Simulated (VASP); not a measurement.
Input:

```yaml
crystal:
  lattice:
    - [4.18666, 2.08900, 2.08900]
    - [2.08900, 4.18666, 2.08900]
    - [2.08900, 2.08900, 4.18666]
  atoms:
    - { symbol: Ni, position: [0.00000, 0.00000, 0.00000], spin: 1.4 }
    - { symbol: Ni, position: [0.50000, 0.50000, 0.50000], spin: -1.4 }
    - { symbol: O, position: [0.25000, 0.25000, 0.25000] }
    - { symbol: O, position: [0.75000, 0.75000, 0.75000] }
```

Level of theory: PBE GGA, VASP's PBE PAW potentials (set 64) (plane waves; VASP). Run with 600 eV cut-off, 8×8×8 Γ-centred mesh, Gaussian smearing of 0.050 eV, potentials Ni O.

Each relaxation starts from this cell; other phases were not tried.

Task: The cell is relaxed at 5 GPa. What happens?

Result: The volume per atom goes from 9.20 to 8.97 Å³ (-2.5 %), and the relaxed structure, given as the hexagonal setting of the chemical cell (spins ignored), has a = 2.942 Å, b = 2.942 Å, c = 7.181 Å, α = 90.00°, β = 90.00°, γ = 120.00°, space group R-3m. The gap on the mesh goes from 0.94 to 0.94 eV.

Task: The cell is relaxed at 15 GPa. What happens?

Result: The volume per atom goes from 9.20 to 8.61 Å³ (-6.4 %), and the relaxed structure, again in the hexagonal setting of the chemical cell (spins ignored), has a = b = 2.9033 Å, c = 7.0758 Å, α = β = 90.00°, γ = 120.00°, space group R-3m. The gap on the mesh goes from 0.94 to 0.95 eV.

Failed runs are left out, and for metals the shear rows, which the mesh's noise covers.

The compound is NiO in the rock salt, AFM-II order structure. The spin order is the one that the start imposed; others were not tried in this run.
